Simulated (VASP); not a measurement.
```yaml
crystal:
  lattice:
    - [4.43032, 0.00000, 0.00000]
    - [0.00000, 4.38646, 0.00000]
    - [0.00000, 0.00000, 4.43032]
  atoms:
    - { symbol: Cs, position: [0.00000, 0.00000, 0.00000] }
    - { symbol: Br, position: [0.50000, 0.50000, 0.50000] }
```

Level of theory: PBE GGA, VASP's PBE PAW potentials (set 64) (plane waves; VASP). Run with 480 eV cut-off, 6×6×6 Γ-centred mesh, Gaussian smearing of 0.050 eV, potentials Cs_sv Br.

Question: Predict the energy per atom (σ→0).

Answer: 
```yaml
energy per atom (σ→0): -3.012 eV/atom
```

The absolute energy has meaning only against runs of the same code, potentials and settings.

The compound is CsBr in the CsCl type structure. This cell was strained or had an atom moved on purpose.
